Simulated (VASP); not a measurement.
# Be2ZnO3 (an interface model) in VASP: single point with PBEsol

Aim: the single point of Be2ZnO3 (an interface model) with PBEsol.

All numbers are computed with VASP 6.6.1; they aren't measurements. Logs are shortened: lines on timing, memory, paths and dates and some standing lists are left out, and cuts for length are marked.

## Step 1: The cell of the first run

The cell holds layers of an interface, 24 atoms: a = 5.215 Å, b = 3.230 Å, c = 13.675 Å, α = 90.00°, β = 90.00°, γ = 90.00°.

## Step 2: Single point, PBEsol

The input, INCAR:

```
SYSTEM = Be2ZnO3
PREC = Accurate
ENCUT = 520
EDIFF = 1E-6
ISMEAR = -1
SIGMA = 0.05
LREAL = .FALSE.
LASPH = .TRUE.
NELM = 120
ALGO = Normal
ISIF = 2
LWAVE = .FALSE.
LCHARG = .FALSE.
GGA = PS
NBANDS = 86
GGA_COMPAT = .FALSE.
```

The input, KPOINTS:

```
regular mesh
0
G
  4 6 1
  0 0 0
```

The input, POSCAR:

```
Be2ZnO3
1.0
    0.0000000000      0.0000000000      5.2145190000
    3.2299240000      0.0000000000      0.0000000000
    0.0000000000     13.6745658713      0.0000000000
Zn Be O
4 8 12
Direct
    0.5302900000      0.5000000000      0.0870550000
    0.5291650000      0.0000000000      0.2923760000
    0.0291670000      0.0000000000      0.1479290000
    0.0302860000      0.5000000000      0.3532490000
    0.5311240000      0.5000000000      0.4702910000
    0.3199980000      0.0000000000      0.6196780000
    0.5247760000      0.5000000000      0.7671910000
    0.3200070000      0.0000000000      0.9125040000
    0.8200090000      0.0000000000      0.5278010000
    0.0247750000      0.5000000000      0.6731140000
    0.8199980000      0.0000000000      0.8206270000
    0.0311240000      0.5000000000      0.9700160000
    0.4082730000      0.0000000000      0.1568090000
    0.4062400000      0.5000000000      0.3627850000
    0.4978390000      0.0000000000      0.5247460000
    0.3420250000      0.5000000000      0.6742380000
    0.5036540000      0.0000000000      0.8204890000
    0.3426080000      0.5000000000      0.9642320000
    0.9062420000      0.5000000000      0.0775200000
    0.9082710000      0.0000000000      0.2834950000
    0.8426090000      0.5000000000      0.4760730000
    0.0036540000      0.0000000000      0.6198160000
    0.8420260000      0.5000000000      0.7660670000
    0.9978390000      0.0000000000      0.9155600000
```

Potentials or basis: VASP PAW PBE potentials, release 64 (Zn, Be, O).

Run with:

```sh
$ cat potpaw_PBE.64/Zn/POTCAR potpaw_PBE.64/Be/POTCAR potpaw_PBE.64/O/POTCAR > POTCAR
$ mpirun -np 1 vasp_std > vasp.out
```

OUTCAR:

```text
SYSTEM = Be2ZnO3
   PREC = Accurate
   ENCUT = 520
   EDIFF = 1E-6
   ISMEAR = -1
   LREAL = .FALSE.
   LASPH = .TRUE.
   NELM = 120
   ISIF = 2
   GGA = PS

 ion  position               nearest neighbor table
   1  0.530  0.500  0.087-  18 1.94  19 1.96  13 1.98  13 1.98
   2  0.529  0.000  0.292-  13 1.96  20 1.98  14 1.99  14 1.99
   3  0.029  0.000  0.148-  20 1.96  13 1.98  19 1.99  19 1.99
   4  0.030  0.500  0.353-  21 1.94  14 1.96  20 1.98  20 1.98
   5  0.531  0.500  0.470-  14 1.61  21 1.63  15 1.79  15 1.79   9 2.34   9 2.34
   6  0.320  0.000  0.620-  15 1.60  22 1.65  16 1.78  16 1.78  10 2.35  10 2.35
   7  0.525  0.500  0.767-  16 1.59  23 1.65  17 1.78  17 1.78  11 2.35  11 2.35
   8  0.320  0.000  0.913-  17 1.58  24 1.68  18 1.77  18 1.77  12 2.34  12 2.34
   9  0.820  0.000  0.528-  22 1.58  15 1.68  21 1.77  21 1.77   5 2.34   5 2.34
  10  0.025  0.500  0.673-  23 1.59  16 1.65  22 1.78  22 1.78   6 2.35   6 2.35
  11  0.820  0.000  0.821-  24 1.60  17 1.65  23 1.78  23 1.78   7 2.35   7 2.35
  12  0.031  0.500  0.970-  19 1.61  18 1.63  24 1.79  24 1.79   8 2.34   8 2.34
  13  0.408  0.000  0.157-   2 1.96   3 1.98   1 1.98   1 1.98
  14  0.406  0.500  0.363-   5 1.61   4 1.96   2 1.99   2 1.99
  15  0.498  0.000  0.525-   6 1.60   9 1.68   5 1.79   5 1.79
  16  0.342  0.500  0.674-   7 1.59  10 1.65   6 1.78   6 1.78
  17  0.504  0.000  0.820-   8 1.58  11 1.65   7 1.78   7 1.78
  18  0.343  0.500  0.964-  12 1.63   8 1.77   8 1.77   1 1.94
  19  0.906  0.500  0.078-  12 1.61   1 1.96   3 1.99   3 1.99
  20  0.908  0.000  0.283-   3 1.96   2 1.98   4 1.98   4 1.98
  21  0.843  0.500  0.476-   5 1.63   9 1.77   9 1.77   4 1.94
  22  0.004  0.000  0.620-   9 1.58   6 1.65  10 1.78  10 1.78
  23  0.842  0.500  0.766-  10 1.59   7 1.65  11 1.78  11 1.78
  24  0.998  0.000  0.916-  11 1.60   8 1.68  12 1.79  12 1.79

  LATTYP: Found a simple orthorhombic cell.
 ALAT       =     3.2299240000
 B/A-ratio  =     1.6144401540
 C/A-ratio  =     4.2337113416

  Lattice vectors:

 A1 = (  -3.2299240000,   0.0000000000,   0.0000000000)
 A2 = (   0.0000000000,   0.0000000000,   5.2145190000)
 A3 = (   0.0000000000,  13.6745658713,   0.0000000000)

Analysis of symmetry for initial positions (statically):
=====================================================================
 Subroutine PRICEL returns:
 Original cell was already a primitive cell.

 Routine SETGRP: Setting up the symmetry group for a
 simple orthorhombic supercell.

 Subroutine GETGRP returns: Found  4 space group operations
 (whereof  2 operations were pure point group operations)
 out of a pool of  8 trial point group operations.

The static configuration has the point symmetry C_1h.
 The point group associated with its full space group is C_2v.

Analysis of symmetry for dynamics (positions and initial velocities):
[... 153 lines left out ...]
   PSTRESS=    0.0 pullay stress
   NELECT =     136.0000    total number of electrons
   NUPDOWN=      -1.0000    fix difference up-down
   EMIN   =  10.00;   EMAX   =-10.00  energy-range for DOS
   EFERMI =   0.00;   METHOD = LEGACY
   ISMEAR =    -1;   SIGMA  =   0.05  broadening in eV -4-tet -1-fermi 0-gaus
   EFERMI_NEDOS =   21; number of points for ismear=-14 and -15
   IALGO  =     38    algorithm
   IMIX   =      4    mixing-type and parameters
     AMIX     =   0.40;   BMIX     =  1.00
     AMIX_MAG =   1.60;   BMIX_MAG =  1.00
  volume/ion in A,a.u.               =       9.60        64.76
  Fermi-wavevector in a.u.,A,eV,Ry     =   1.373455  2.595454 25.665739  1.886379
  Thomas-Fermi vector in A             =   2.498970
   LORBIT       =      0    0 simple, 1 ext, 2 COOP (PROOUT), +10 PAW based schemes
   GGA     = PS    functional components
   LHFCALC =     F    Hartree Fock is set to
   AEXX    =    0.0000 exact exchange contribution
   IVDW    =     0    specifies the selected vdW correction
   LEPSILON=     F    determine dielectric tensor
   LRPA    =     F    only Hartree local field effects (RPA)
 non-spin polarized calculation
  energy-cutoff  :      520.00
  volume of cell :      230.31
 maximum number of plane-waves:      6242
 NGX is ok and might be reduce to    40
   NGX = 19   NGY = 13   NGZ = 51

 number of electron     135.9999994 magnetization

 Free energy of the ion-electron system (eV)
  ---------------------------------------------------
  ext. energy  EPLUGINS =         0.00000000
  ---------------------------------------------------
  free energy    TOTEN  =      -153.51375182 eV

  energy without entropy =     -153.51375182  energy(sigma->0) =     -153.51375182

 E-fermi :   2.8983     XC(G=0): -10.6871

 val. band max:        1.7887469132   @ k =   0.0000   0.0000   0.0000
 cond. band min:       4.0125579117   @ k =   0.0000   0.0000   0.0000
 fundamental gap:      2.2238109985
 Fermi energy:         2.8982622063

 k-point     1 :       0.0000    0.0000    0.0000
  band No.  band energies     occupation
      1     -16.7053      2.00000
      2     -16.4393      2.00000
      3     -16.1855      2.00000
      4     -15.7789      2.00000
      5     -15.7020      2.00000
      6     -15.4472      2.00000
[... 985 lines left out ...]
     79      10.1424      0.00000
     80      10.1426      0.00000
 [bands above 80 left out]

------------------------ aborting loop because EDIFF is reached ----------------------------------------

  FORCE on cell =-STRESS in cart. coord.  units (eV):
  Direction    XX          YY          ZZ          XY          YZ          ZX
  --------------------------------------------------------------------------------------
  -------------------------------------------------------------------------------------
  Total      -26.1941556      0.9725690     -2.8770793      0.0000000      0.0000000      0.0000000
  in kB     -182.2195121      6.7656712    -20.0143878      0.0000000      0.0000000      0.0000000
  external PRESSURE =     -65.1560762 kB  Pullay stress =       0.0000000 kB

 VOLUME and BASIS-vectors are now :
 -----------------------------------------------------------------------------
  energy-cutoff  :      520.00
  volume of cell :      230.31
      direct lattice vectors                 reciprocal lattice vectors
     0.000000000  0.000000000  5.214519000     0.000000000  0.000000000  0.191772242
     3.229924000  0.000000000  0.000000000     0.309604808  0.000000000  0.000000000
     0.000000000 13.674565871  0.000000000     0.000000000  0.073128464  0.000000000

 POSITION                                       TOTAL-FORCE (eV/Angst)
 -----------------------------------------------------------------------------------
      1.61496      1.19044      2.76521         0.000000      0.004695      0.018713
      0.00000      3.99811      2.75934         0.000000      0.008296      0.000042
      0.00000      2.02286      0.15209         0.000000     -0.008296      0.000042
      1.61496      4.83053      0.15793         0.000000     -0.004695      0.018713
      1.61496      6.43103      2.76956         0.000000      0.016895     -0.038525
      0.00000      8.47383      1.66864         0.000000      0.010195      0.020829
[... 16 lines left out ...]
      1.61496     10.47563      4.39076         0.000000      0.008713      0.017184
      0.00000     12.51989      5.20325         0.000000      0.010834     -0.017646
 -----------------------------------------------------------------------------------
    total drift:                                0.000000      0.007418     -0.031647

  FREE ENERGIE OF THE ION-ELECTRON SYSTEM (eV)
  ---------------------------------------------------
  free  energy   TOTEN  =      -153.5137518212 eV

  energy  without entropy=     -153.5137518211  energy(sigma->0) =     -153.51375182
```

It took 5.3 min on 1 thread of Intel Xeon Platinum 8375C at 2.90GHz (Ice Lake), shared host; peak memory 0.41 GiB.

What came out:

```
Free energy            : -153.5138 eV
Pressure               : -6.5 GPa
Largest force          : 0.048 eV/Å
Band gap on the k mesh : 2.22 eV, direct
```

Forces on the atoms (eV/Å):
```
Zn   0.000  0.005  0.019
Zn   0.000  0.008  0.000
Zn   0.000 -0.008  0.000
Zn   0.000 -0.005  0.019
Be   0.000  0.017 -0.039
Be   0.000  0.010  0.021
Be   0.000  0.010 -0.017
Be   0.000  0.008  0.021
Be   0.000 -0.008  0.021
Be   0.000 -0.010 -0.017
Be   0.000 -0.010  0.021
Be   0.000 -0.017 -0.039
O    0.000 -0.001 -0.002
O    0.000  0.022  0.004
O    0.000 -0.011 -0.018
O    0.000 -0.009  0.017
O    0.000 -0.013 -0.020
O    0.000 -0.045  0.014
O    0.000 -0.022  0.004
O    0.000  0.001 -0.002
O    0.000  0.045  0.014
O    0.000  0.013 -0.020
O    0.000  0.009  0.017
O    0.000  0.011 -0.018
```

Caveat: the k points lie up to 0.46 Å⁻¹ apart; the PAW data sets were made with another functional, which shifts forces and pressure a little.
